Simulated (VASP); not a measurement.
Computed with PBE GGA, VASP's PBE PAW potentials (set 64) (plane waves; VASP).

Input for VASP

KPOINTS:
```
Automatic mesh
0
Gamma
 15 15 15
```

### POSCAR
```
CuZn
1
    2.9500000000     0.0000000000     0.0000000000
    0.0000000000     2.9500000000     0.0000000000
    0.0000000000     0.0000000000     2.9500000000
Zn Cu
1 1
Direct
  0.5007910000   0.5109300000   0.5058150000
 -0.0007910000  -0.0109300000  -0.0058150000
```

INCAR:
```
SYSTEM = CuZn
PREC = Accurate
ENCUT = 300
EDIFF = 1E-6
NELM = 100
ALGO = Normal
LREAL = .FALSE.
LASPH = .TRUE.
ISMEAR = 0
SIGMA = 0.272
GGA = PE
LMAXMIX = 4
LWAVE = .FALSE.
LCHARG = .FALSE.
ISIF = 2
```

POTCAR, in this order: Zn Cu (PBE.64 set). Program: vasp_std.

The resulting files:

OSZICAR:
```
       N       E                     dE             d eps       ncg     rms          rms(c)
DAV:   1     0.888878498010E+02    0.88888E+02   -0.83557E+03 52716   0.170E+03
DAV:   2    -0.406864186917E+01   -0.92956E+02   -0.90433E+02 50983   0.277E+02
DAV:   3    -0.607152323253E+01   -0.20029E+01   -0.19982E+01 63145   0.543E+01
DAV:   4    -0.608252934070E+01   -0.11006E-01   -0.11005E-01 57731   0.351E+00
DAV:   5    -0.608267518727E+01   -0.14585E-03   -0.14585E-03 65688   0.435E-01    0.949E+00
DAV:   6    -0.594073796342E+01    0.14194E+00   -0.17072E+01 53811   0.102E+02    0.602E+00
DAV:   7    -0.501327953488E+01    0.92746E+00   -0.38088E+00 53280   0.998E+01    0.223E+00
DAV:   8    -0.501618609774E+01   -0.29066E-02   -0.19087E-01 67156   0.593E+00    0.127E+00
DAV:   9    -0.500643515005E+01    0.97509E-02   -0.22327E-02 61307   0.369E+00    0.483E-02
DAV:  10    -0.500644539572E+01   -0.10246E-04   -0.48581E-04 67476   0.331E-01    0.249E-02
DAV:  11    -0.500644667720E+01   -0.12815E-05   -0.16079E-05 74546   0.849E-02    0.121E-02
DAV:  12    -0.500644580728E+01    0.86992E-06   -0.72056E-07 33874   0.266E-02
   1 F= -.50064458E+01 E0= -.49975676E+01  d E =-.177564E-01
```

**OUTCAR**
```
------------------------ aborting loop because EDIFF is reached ----------------------------------------
  FORCE on cell =-STRESS in cart. coord.  units (eV):
  Direction    XX          YY          ZZ          XY          YZ          ZX
  --------------------------------------------------------------------------------------
  Total        0.1619037      0.1157728      0.1484720      0.0054781      0.0402729      0.0028000
  in kB       10.1041845      7.2252222      9.2659306      0.3418829      2.5133773      0.1747448
  external PRESSURE =       8.8651124 kB  Pullay stress =       0.0000000 kB
  volume of cell :       25.67
      direct lattice vectors                 reciprocal lattice vectors
     2.950000000  0.000000000  0.000000000     0.338983051  0.000000000  0.000000000
     0.000000000  2.950000000  0.000000000     0.000000000  0.338983051  0.000000000
     0.000000000  0.000000000  2.950000000     0.000000000  0.000000000  0.338983051
 POSITION                                       TOTAL-FORCE (eV/Angst)
 -----------------------------------------------------------------------------------
      1.47733      1.50724      1.49215        -0.022660     -0.308108     -0.165712
      2.94767      2.91776      2.93285         0.022660      0.308108      0.165712
 -----------------------------------------------------------------------------------
    total drift:                                0.000280      0.002011      0.002362
  FREE ENERGIE OF THE ION-ELECTRON SYSTEM (eV)
  ---------------------------------------------------
  free  energy   TOTEN  =        -5.0064458073 eV

  energy  without entropy=       -4.9886893912  energy(sigma->0) =       -4.99756760
```
(Selected blocks of OUTCAR.)

At this cut-off the stress carries a Pulay error, which pulls relaxed volumes low.

The structure is a typed CuZn crystal (Pm-3m). The cell was not relaxed at this level, atoms are displaced from their ideal sites. The electron count is odd and the run is not spin-polarised, which forces a metal.
